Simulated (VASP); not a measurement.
OSZICAR of a VASP run on AlFeF$_{5}$ (space group Immm):

**OSZICAR**
```
       N       E                     dE             d eps       ncg     rms          rms(c)
DAV:   1     0.437708832252E+03    0.43771E+03   -0.21348E+04  2088   0.134E+03
DAV:   2    -0.433500202911E+01   -0.44204E+03   -0.41791E+03  2510   0.383E+02
DAV:   3    -0.434586372599E+02   -0.39124E+02   -0.38770E+02  2398   0.139E+02
DAV:   4    -0.443338229912E+02   -0.87519E+00   -0.87263E+00  2428   0.229E+01
DAV:   5    -0.443588950209E+02   -0.25072E-01   -0.25065E-01  2499   0.381E+00    0.190E+01
DAV:   6    -0.411140206620E+02    0.32449E+01   -0.38561E+01  2903   0.561E+01    0.246E+01
DAV:   7    -0.415157759612E+02   -0.40176E+00   -0.23470E+00  2658   0.265E+01    0.123E+01
DAV:   8    -0.415283253414E+02   -0.12549E-01   -0.52489E-01  2817   0.110E+01    0.666E+00
DAV:   9    -0.416247996383E+02   -0.96474E-01   -0.22342E-01  2604   0.648E+00    0.123E+00
DAV:  10    -0.416362870604E+02   -0.11487E-01   -0.49346E-02  3039   0.348E+00    0.441E-01
DAV:  11    -0.416387013233E+02   -0.24143E-02   -0.42632E-03  2630   0.669E-01    0.183E-01
DAV:  12    -0.416389234417E+02   -0.22212E-03   -0.79944E-04  2952   0.304E-01    0.874E-02
DAV:  13    -0.416390131997E+02   -0.89758E-04   -0.22736E-04  2976   0.194E-01    0.342E-02
DAV:  14    -0.416390430091E+02   -0.29809E-04   -0.12194E-04  3051   0.957E-02    0.180E-02
DAV:  15    -0.416390533608E+02   -0.10352E-04   -0.31505E-05  3013   0.364E-02    0.118E-02
DAV:  16    -0.416390567028E+02   -0.33420E-05   -0.16076E-05  2364   0.243E-02    0.762E-03
DAV:  17    -0.416390579044E+02   -0.12017E-05   -0.12604E-05  2309   0.197E-02    0.291E-03
DAV:  18    -0.416390581275E+02   -0.22301E-06   -0.18231E-06  1258   0.114E-02
   1 F= -.41639058E+02 E0= -.41639058E+02  d E =-.676616E-10  mag=     4.0000
```

### Question
Which electronic solver shows in the log?

### Answer
It is blocked Davidson (ALGO = Normal, or the opening steps of other solvers). The INCAR had ALGO = Normal.

### Question
How was spin treated?

### Answer
Collinear spin (ISPIN = 2): the summary line carries one mag value, 4.00 μB in the cell.

### Question
Can the final energy be trusted as converged?

### Answer
Self-consistency was reached. It stopped with EDIFF = 1E-6, NELM = 100 (PBEsol GGA + U (Dudarev), plane waves, VASP's PBE PAW potentials (set 64)).  The run has a spin-polarised start. Other spin orders were not tried in this run.

The structure comes from a computed database's AlFeF5 entry (Immm); how it stands against other phases isn't given here. The cell was not relaxed at this level. The k-mesh is coarse (spacing up to 0.51 per Å, 2π included), so the numbers may not be converged in it. The run is one of a series of settings (LDAU = .TRUE., LDAUJ = 0 0 0, LDAUL = -1 2 -1, LDAUTYPE = 2, LDAUU = 0 4.0 0 against the base run), some of them coarse on purpose.
